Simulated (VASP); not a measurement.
The input files of a VASP run:

### KPOINTS
```
Automatic mesh
0
Gamma
8 8 7
0 0 0
```

### INCAR
```
SYSTEM = ZrB2
PREC = Accurate
ENCUT = 520
EDIFF = 1E-6
NELM = 100
ALGO = Normal
LREAL = .FALSE.
LASPH = .TRUE.
ISMEAR = 1
SIGMA = 0.1
GGA = PE
LMAXMIX = 4
LWAVE = .FALSE.
LCHARG = .FALSE.
ISIF = 2
NBANDS = 8
```

POSCAR:
```
ZrB2
1
    1.6167000000    -2.8002070000     0.0000000000
    1.6167000000     2.8002070000     0.0000000000
    0.0000000000     0.0000000000     3.6006000000
Zr B
1 2
Direct
  0.0000000000   0.0000000000   0.0000000000
  0.3333330000   0.6666670000   0.5000000000
  0.6666670000   0.3333330000   0.5000000000
```

POTCAR, in this order: Zr_sv B (PBE.64 set). Program: vasp_std.

The run wrote:

File standard output:
```
 POSCAR found type information on POSCAR ZrB
 POSCAR found :  2 types and       3 ions
 Reading from existing POTCAR
 Reading from existing POTCAR
 LDA part: xc-table for (Slater+PW92), standard interpolation

 -----------------------------------------------------------------------------
|                                                                             |
|     EEEEEEE  RRRRRR   RRRRRR   OOOOOOO  RRRRRR      ###     ###     ###     |
|     E        R     R  R     R  O     O  R     R     ###     ###     ###     |
|     E        R     R  R     R  O     O  R     R     ###     ###     ###     |
|     EEEEE    RRRRRR   RRRRRR   O     O  RRRRRR       #       #       #      |
|     E        R   R    R   R    O     O  R   R                               |
|     E        R    R   R    R   O     O  R    R      ###     ###     ###     |
|     EEEEEEE  R     R  R     R  OOOOOOO  R     R     ###     ###     ###     |
|                                                                             |
|     The number of bands is not sufficient to hold all electrons. I am       |
|     sorry, but this calculation does not make sense. If you want to         |
|     calculate only selected states, you need to set either EFERMI or        |
|     EREF. EREF specifies around which energy states are supposed to be      |
|     calculated.                                                             |
|     I found NBANDS = 8, NELECT = 18.                                        |
|                                                                             |
|       ---->  I REFUSE TO CONTINUE WITH THIS SICK JOB ... BYE!!! <----       |
|                                                                             |
 -----------------------------------------------------------------------------
```

### Question
From input and log, find the fault in this run and mend it.

### Answer
The cause: NBANDS is too small to hold all electrons. VASP stops with an error: The number of bands is not sufficient to hold all electrons. I am sorry, but this calculation does not make sense. If you want to calculate only selected states, you need to set either EFERMI or EREF. EREF specifies around which energy states are supposed to be calculated. I found NBANDS = 8, NELECT = 18. ----> I REFUSE TO CONTINUE WITH THIS SICK JOB ... BYE!!! <---- To mend it, remove NBANDS.

The mended run (PBE GGA, plane waves, VASP's PBE PAW potentials (set 64)) converges, and its OSZICAR ends with
```
   1 F= -.24910829E+02 E0= -.24910691E+02  d E =-.416106E-03
```

The compound is ZrB2 in the AlB2 type structure. The cell was not relaxed at this level.
